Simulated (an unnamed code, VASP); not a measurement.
## Cross-check of Si2MoN4 between VASP and the unnamed code

One calculation is typed for both programs; each brings its own data sets. How far apart do they land? The cell is taken from a series of runs on this material, whose earlier steps may have relaxed, scaled, displaced or heated it; both programs get it as it stands.

Program: the unnamed code. Level of theory: plane waves, with VASP 6.6.1 beside it; PBE, spin-orbit coupling. Results are calculated unless marked as measured.

**1. Starting point**

The cell holds 14 atoms: 2 Mo, 8 N and 4 Si. Its edges and angles: a = 2.893 Å, b = 2.893 Å, c = 57.900 Å, α = 90.0°, β = 90.0°, γ = 120.0°. Vacuum lies along c.

Coordinates:

```cif
data_structure
_symmetry_space_group_name_H-M 'P 1'
_symmetry_Int_Tables_number 1
_cell_length_a 2.8930
_cell_length_b 2.8930
_cell_length_c 57.9000
_cell_angle_alpha 90.000
_cell_angle_beta 90.000
_cell_angle_gamma 120.000
_cell_volume 419.67
loop_
_atom_site_label
_atom_site_type_symbol
_atom_site_fract_x
_atom_site_fract_y
_atom_site_fract_z
_atom_site_occupancy
Mo1 Mo 0.00000 0.00000 0.41048 1
Mo2 Mo 0.00000 0.00000 0.58952 1
N3 N 0.33333 0.66667 0.43195 1
N4 N 0.33333 0.66667 0.38900 1
N5 N 0.66667 0.33333 0.47078 1
N6 N 0.66667 0.33333 0.35013 1
N7 N 0.33333 0.66667 0.61100 1
N8 N 0.33333 0.66667 0.56805 1
N9 N 0.66667 0.33333 0.64987 1
N10 N 0.66667 0.33333 0.52922 1
Si11 Si 0.33333 0.66667 0.46199 1
Si12 Si 0.33333 0.66667 0.35895 1
Si13 Si 0.33333 0.66667 0.64105 1
Si14 Si 0.33333 0.66667 0.53801 1
```

**2. VASP: single point, PBE, spin-orbit coupling**

A single point takes one fixed geometry, so differences don't come from the geometry; what else differs is listed under the comparison.

Lines of VASP's logs that name or quote its potential files are left out.

Input file INCAR:

```
SYSTEM = Si2MoN4
PREC = Accurate
ENCUT = 520
EDIFF = 1E-06
NELM = 200
ISMEAR = 0
SIGMA = 0.01
LREAL = .FALSE.
ALGO = Normal
GGA = PE
LNONCOLLINEAR = .TRUE.
MAGMOM = 0 0 0 0 0 0 0 0 0 0 0 0 0 0 0 0 0 0 0 0 0 0 0 0 0 0 0 0 0 0 0 0 0 0 0 0 0 0 0 0 0 0
NBANDS = 112
GGA_COMPAT = .FALSE.
LASPH = .TRUE.
LSORBIT = .TRUE.
LMAXMIX = 4
LORBIT = 11
LWAVE = .FALSE.
LCHARG = .FALSE.
ISIF = 2
LDIPOL = .TRUE.
IDIPOL = 3
DIPOL = 0.5 0.5 0.5
LVHAR = .TRUE.
EFERMI = MIDGAP
NELMDL = -8
KPAR = 4
```

Input file POSCAR:

```
Si2MoN4
1.0
    2.8930144177      0.0000000000      0.0000000000
   -1.4465072088      2.5054239792      0.0000000000
    0.0000000000      0.0000000000     57.9000000000
Mo N Si
2 8 4
Direct
    0.0000000000      0.0000000000      0.4104804936
    0.0000000000      0.0000000000      0.5895195064
    0.3333333333      0.6666666667      0.4319520247
    0.3333333333      0.6666666667      0.3890019749
    0.6666666667      0.3333333333      0.4707827309
    0.6666666667      0.3333333333      0.3501284131
    0.3333333333      0.6666666667      0.6109980251
    0.3333333333      0.6666666667      0.5680479753
    0.6666666667      0.3333333333      0.6498715869
    0.6666666667      0.3333333333      0.5292172691
    0.3333333333      0.6666666667      0.4619885964
    0.3333333333      0.6666666667      0.3589549054
    0.3333333333      0.6666666667      0.6410450946
    0.3333333333      0.6666666667      0.5380114036
```

Input file KPOINTS:

```
Automatic mesh
0
Gamma
9 9 1
0 0 0
```

Potentials, in the order of the species: Mo_sv, N and Si (PBE family, release 64).

On the command line:

```
mpirun -np 4 vasp_ncl
```

Numbers of over 12 decimals in the logs are rounded to 6 here.

What it wrote:

```text
[banner, memory and clock lines left out]
running    4 mpi-ranks, on    1 nodes
 distrk:  each k-point on    1 cores,    4 groups
 distr:  one band on    1 cores,    1 groups

 POSCAR found type information on POSCAR MoN Si
 POSCAR found :  3 types and      14 ions
 LDA part: xc-table for (Slater+PW92), standard interpolation
|                                                                             |
|           W    W    AA    RRRRR   N    N  II  N    N   GGGG   !!!           |
|           W    W   A  A   R    R  NN   N  II  NN   N  G    G  !!!           |
|           W    W  A    A  R    R  N N  N  II  N N  N  G       !!!           |
|           W WW W  AAAAAA  RRRRR   N  N N  II  N  N N  G  GGG   !            |
|           WW  WW  A    A  R   R   N   NN  II  N   NN  G    G                |
|           W    W  A    A  R    R  N    N  II  N    N   GGGG   !!!           |
|                                                                             |
|     One of the lattice vectors is very long (>50 A), but AMIN is rather     |
|     large. This can spoil convergence since charge sloshing might occur     |
|     along the long lattice vector. If problems with convergence are         |
|     observed, try to decrease AMIN to a smaller value (e.g. 0.01).          |
|     Note: This warning only applies if the self-consistency cycle is        |
|     used.                                                                   |
|                                                                             |

 POSCAR, INCAR and KPOINTS ok, starting setup
 FFT: planning ... GRIDC
 FFT: planning ... GRID_SOFT
 FFT: planning ... GRID
 WAVECAR not read
 entering main loop
       N       E                     dE             d eps       ncg     rms          rms(c)
DAV:   1     0.756765608615E+03    0.75677E+03   -0.41877E+04  4984   0.126E+03
DAV:   2    -0.559939593440E+02   -0.81276E+03   -0.78814E+03  5568   0.333E+02
DAV:   3    -0.140193204744E+03   -0.84199E+02   -0.83108E+02  5088   0.105E+02
DAV:   4    -0.143212248455E+03   -0.30190E+01   -0.29976E+01  5408   0.215E+01
DAV:   5    -0.143309356606E+03   -0.97108E-01   -0.96855E-01  5352   0.341E+00
DAV:   6    -0.143313792936E+03   -0.44363E-02   -0.44349E-02  5496   0.723E-01
DAV:   7    -0.143313949401E+03   -0.15646E-03   -0.15644E-03  5424   0.126E-01
DAV:   8    -0.143313957697E+03   -0.82958E-05   -0.82944E-05  5256   0.275E-02    0.575E+01
DAV:   9    -0.125016866362E+03    0.18297E+02   -0.82506E+01  4632   0.413E+01    0.143E+01
DAV:  10    -0.124235227536E+03    0.78164E+00   -0.11806E+01  4632   0.203E+01    0.149E+01
DAV:  11    -0.123599903820E+03    0.63532E+00   -0.12562E+00  4704   0.726E+00    0.394E+00
DAV:  12    -0.123588042640E+03    0.11861E-01   -0.29617E-01  5392   0.253E+00    0.107E+00
DAV:  13    -0.123587463048E+03    0.57959E-03   -0.34337E-02  5032   0.941E-01    0.665E-01
DAV:  14    -0.123586378994E+03    0.10841E-02   -0.10452E-02  5256   0.407E-01    0.368E-01
[...]
DAV:  23    -0.123585885300E+03   -0.63305E-04   -0.21621E-06  3832   0.381E-03    0.147E-03
DAV:  24    -0.123585919908E+03   -0.34609E-04   -0.63148E-07  3608   0.227E-03    0.996E-04
DAV:  25    -0.123585956063E+03   -0.36155E-04   -0.69392E-07  3552   0.178E-03    0.688E-04
DAV:  26    -0.123585971185E+03   -0.15122E-04   -0.28640E-07  3424   0.111E-03    0.317E-04
DAV:  27    -0.123585978179E+03   -0.69938E-05   -0.93064E-08  3112   0.705E-04    0.256E-04
DAV:  28    -0.123585980858E+03   -0.26784E-05   -0.31256E-08  3008   0.408E-04    0.203E-04
DAV:  29    -0.123585983484E+03   -0.26268E-05   -0.49083E-08  3088   0.429E-04    0.665E-05
DAV:  30    -0.123585984124E+03   -0.63967E-06   -0.65963E-09  2880   0.268E-04
   1 F= -.12358598E+03 E0= -.12358598E+03  d E =0.000000E+00  mag=    -0.0000     0.0000     0.0000
```

OUTCAR, selected parts (step 2):

```text
ion  position               nearest neighbor table
   1  0.000  0.000  0.410-   3 2.08   3 2.08   3 2.08   4 2.08   4 2.08   4 2.08
   2  0.000  0.000  0.590-   8 2.08   8 2.08   8 2.08   7 2.08   7 2.08   7 2.08
   3  0.333  0.667  0.432-  11 1.74   1 2.08   1 2.08   1 2.08
   4  0.333  0.667  0.389-  12 1.74   1 2.08   1 2.08   1 2.08
   5  0.667  0.333  0.471-  11 1.75  11 1.75  11 1.75
   6  0.667  0.333  0.350-  12 1.75  12 1.75  12 1.75
   7  0.333  0.667  0.611-  13 1.74   2 2.08   2 2.08   2 2.08
   8  0.333  0.667  0.568-  14 1.74   2 2.08   2 2.08   2 2.08
   9  0.667  0.333  0.650-  13 1.75  13 1.75  13 1.75
  10  0.667  0.333  0.529-  14 1.75  14 1.75  14 1.75
  11  0.333  0.667  0.462-   3 1.74   5 1.75   5 1.75   5 1.75
  12  0.333  0.667  0.359-   4 1.74   6 1.75   6 1.75   6 1.75
  13  0.333  0.667  0.641-   7 1.74   9 1.75   9 1.75   9 1.75
  14  0.333  0.667  0.538-   8 1.74  10 1.75  10 1.75  10 1.75

  LATTYP: Found a hexagonal cell.
 ALAT       =     2.8930144177
 C/A-ratio  =    20.0137267363

 Subroutine GETGRP returns: Found 12 space group operations
 (whereof 12 operations were pure point group operations)

The static configuration has the point symmetry D_3h.

 Found     19 irreducible k-points:

   k-points           NKPTS =     19   k-points in BZ     NKDIM =     19   number of bands    NBANDS=    112

   dimension x,y,z NGX =    24 NGY =   24 NGZ =  432
   dimension x,y,z NGXF=    48 NGYF=   48 NGZF=  864

   ENCUT  =  520.0 eV  38.22 Ry    6.18 a.u.   5.38  5.38107.66*2*pi/ulx,y,z

   NELECT =      84.0000    total number of electrons

 k-points in reciprocal lattice and weights: Automatic mesh
   0.00000000  0.00000000  0.00000000       0.012
   0.11111111  0.00000000  0.00000000       0.037
  -0.11111111  0.00000000  0.00000000       0.037
   0.22222222  0.00000000  0.00000000       0.037
  -0.22222222  0.00000000  0.00000000       0.037
   0.33333333 -0.00000000  0.00000000       0.037
  -0.33333333  0.00000000  0.00000000       0.037
   0.44444444  0.00000000  0.00000000       0.037
  -0.44444444  0.00000000  0.00000000       0.037
[...]
-0.33333333 -0.22222222  0.00000000       0.074
   0.33333333  0.33333333  0.00000000       0.025

 dipolmoment           0.000000      0.000000     -0.000000 electrons x Angstroem

 average (electrostatic) potential at core
       1 -82.5936       2 -82.5936       3 -69.1855       4 -69.1847       5 -69.2994
       6 -69.2874       7 -69.1847       8 -69.1855       9 -69.2874      10 -69.2994
      11 -90.6242      12 -90.6108      13 -90.6108      14 -90.6242

 E-fermi :   0.3369

 k-point     1 :       0.0000    0.0000    0.0000
  band No.  band energies     occupation
    ...
     80      -2.7388      1.00000
     81      -0.6012      1.00000
     82      -0.6012      1.00000
     83      -0.5392      1.00000
     84      -0.5392      1.00000
     85       2.2021      0.00000
     86       2.2021      0.00000
     87       2.2024      0.00000
     88       2.2024      0.00000
     89       2.2918      0.00000
    ...

 k-point     2 :       0.1111    0.0000    0.0000
  band No.  band energies     occupation
    ...
     80      -2.6104      1.00000
     81      -0.8371      1.00000
     82      -0.8371      1.00000
     83      -0.8096      1.00000
     84      -0.8096      1.00000
     85       2.0422      0.00000
     86       2.0422      0.00000
     87       2.0950      0.00000
     88       2.0950      0.00000
     89       2.2173      0.00000
    ...

 k-point     3 :      -0.1111    0.0000    0.0000
  band No.  band energies     occupation
    ...
     80      -2.6104      1.00000
     81      -0.8371      1.00000
     82      -0.8371      1.00000
     83      -0.8096      1.00000
     84      -0.8096      1.00000
     85       2.0422      0.00000
     86       2.0422      0.00000
     87       2.0950      0.00000
     88       2.0950      0.00000
     89       2.2173      0.00000
    ...

  Total        4.0676923      4.0676923      3.2640586      0.0000000      0.0000000      0.0000000
  in kB       15.5291712     15.5291712     12.4611505      0.0000000      0.0000000      0.0000000
  external PRESSURE =      14.5064977 kB  Pullay stress =       0.0000000 kB

  energy-cutoff  :      520.00
  volume of cell :      419.67
      direct lattice vectors                 reciprocal lattice vectors
     2.893014418  0.000000000  0.000000000     0.345660220  0.199567021  0.000000000
    -1.446507209  2.505423979  0.000000000     0.000000000  0.399134042  0.000000000
     0.000000000  0.000000000 57.900000000     0.000000000  0.000000000  0.017271157

 POSITION                                       TOTAL-FORCE (eV/Angst)
 -----------------------------------------------------------------------------------
      0.00000      0.00000     23.76682         0.000000      0.000000     -0.010652
      0.00000      0.00000     34.13318         0.000000      0.000000      0.010652
     -0.00000      1.67028     25.01002        -0.000000      0.000000      0.044360
     -0.00000      1.67028     22.52321         0.000000      0.000000     -0.049843
      1.44651      0.83514     27.25832         0.000000     -0.000000      0.011747
      1.44651      0.83514     20.27244        -0.000000     -0.000000     -0.053121
     -0.00000      1.67028     35.37679         0.000000      0.000000      0.049843
     -0.00000      1.67028     32.88998        -0.000000      0.000000     -0.044360
      1.44651      0.83514     37.62756        -0.000000     -0.000000      0.053121
      1.44651      0.83514     30.64168         0.000000     -0.000000     -0.011747
     -0.00000      1.67028     26.74914        -0.000000      0.000000      0.062213
     -0.00000      1.67028     20.78349        -0.000000      0.000000     -0.145707
     -0.00000      1.67028     37.11651        -0.000000      0.000000      0.145707
     -0.00000      1.67028     31.15086        -0.000000      0.000000     -0.062213
 -----------------------------------------------------------------------------------
    total drift:                               -0.000000      0.000000      0.000000

  FREE ENERGIE OF THE ION-ELECTRON SYSTEM (eV)
  ---------------------------------------------------
  free  energy   TOTEN  =      -123.5859841241 eV

  energy  without entropy=     -123.5859841241  energy(sigma->0) =     -123.58598412

 vacuum level on the upper side and lower side of the slab         4.819         4.819

 Spin-Orbit-Coupling matrix elements
 Ion:    1  E_soc:     -0.1856932
 Ion:    2  E_soc:     -0.1856932
 Ion:    3  E_soc:     -0.0001309
 Ion:    4  E_soc:     -0.0001309
 Ion:    5  E_soc:     -0.0000544
 Ion:    6  E_soc:     -0.0000543
 Ion:    7  E_soc:     -0.0001309
 Ion:    8  E_soc:     -0.0001309
 Ion:    9  E_soc:     -0.0000543
 Ion:   10  E_soc:     -0.0000544
 Ion:   11  E_soc:     -0.0002561
 Ion:   12  E_soc:     -0.0002559
 Ion:   13  E_soc:     -0.0002559
 Ion:   14  E_soc:     -0.0002561

 total charge
# of ion       s       p       d       tot
------------------------------------------
    1        2.319   6.303   3.944  12.566
    2        2.319   6.303   3.944  12.566
    3        1.244   2.572   0.000   3.816
    4        1.244   2.572   0.000   3.816
    5        1.228   2.687   0.000   3.915
    6        1.228   2.685   0.000   3.913
    7        1.244   2.572   0.000   3.816
    8        1.244   2.572   0.000   3.816
    9        1.228   2.685   0.000   3.913
   10        1.228   2.687   0.000   3.915
   11        0.684   0.973   0.000   1.657
   12        0.684   0.972   0.000   1.656
   13        0.684   0.972   0.000   1.656
   14        0.684   0.973   0.000   1.657
--------------------------------------------------
tot         17.259  37.528   7.889  62.675

 magnetization (x)
# of ion       s       p       d       tot
------------------------------------------
    1        0.000   0.000   0.000   0.000
    2       -0.000   0.000  -0.000  -0.000
    3       -0.000  -0.000   0.000  -0.000
    4       -0.000   0.000   0.000  -0.000
    5       -0.000  -0.000   0.000  -0.000
    6        0.000   0.000   0.000   0.000
    7       -0.000   0.000   0.000  -0.000
    8        0.000   0.000   0.000   0.000
    9       -0.000  -0.000   0.000  -0.000
   10        0.000   0.000   0.000   0.000
   11       -0.000   0.000   0.000  -0.000
   12        0.000   0.000   0.000   0.000
   13       -0.000   0.000   0.000   0.000
   14        0.000   0.000   0.000   0.000
--------------------------------------------------
tot         -0.000   0.000  -0.000  -0.000

 magnetization (y)
# of ion       s       p       d       tot
------------------------------------------
    1        0.000   0.000   0.000   0.000
    2        0.000   0.000   0.000   0.000
    3       -0.000   0.000   0.000  -0.000
    4        0.000   0.000   0.000   0.000
    5        0.000  -0.000   0.000  -0.000
    6        0.000   0.000   0.000   0.000
    7        0.000   0.000   0.000   0.000
    8        0.000   0.000   0.000   0.000
    9        0.000   0.000   0.000   0.000
   10        0.000   0.000   0.000   0.000
   11        0.000   0.000   0.000   0.000
   12        0.000   0.000   0.000   0.000
   13        0.000   0.000   0.000   0.000
   14        0.000   0.000   0.000   0.000
--------------------------------------------------
tot          0.000   0.000   0.000   0.000

 magnetization (z)
# of ion       s       p       d       tot
------------------------------------------
    1        0.000   0.000   0.000   0.000
    2        0.000  -0.000   0.000   0.000
    3        0.000  -0.000   0.000  -0.000
    4       -0.000  -0.000   0.000  -0.000
    5       -0.000   0.000   0.000   0.000
    6        0.000  -0.000   0.000  -0.000
    7       -0.000   0.000   0.000   0.000
    8        0.000  -0.000   0.000  -0.000
    9       -0.000  -0.000   0.000  -0.000
   10       -0.000  -0.000   0.000  -0.000
   11        0.000   0.000   0.000   0.000
   12       -0.000  -0.000   0.000  -0.000
   13       -0.000  -0.000   0.000  -0.000
   14        0.000   0.000   0.000   0.000
--------------------------------------------------
tot         -0.000  -0.000   0.000  -0.000

[... 3 further parts left out ...]
```

[end of part 1 of 2]

[Lines on the potential files, build, host, timing and source positions are cut from VASP's logs without a mark.]

[Logs are printed without paths, hosts, clocks, repeated set-up lines and the standing remarks that a program may print on its own settings, such as how far it seeks lower states.]

[Hosts, paths, dates, database ids (printed as entryN), source tags and the programs' standing remarks are cut or masked in the printed files.]

[VASP runs that did not converge can be left out without a line of their own.]
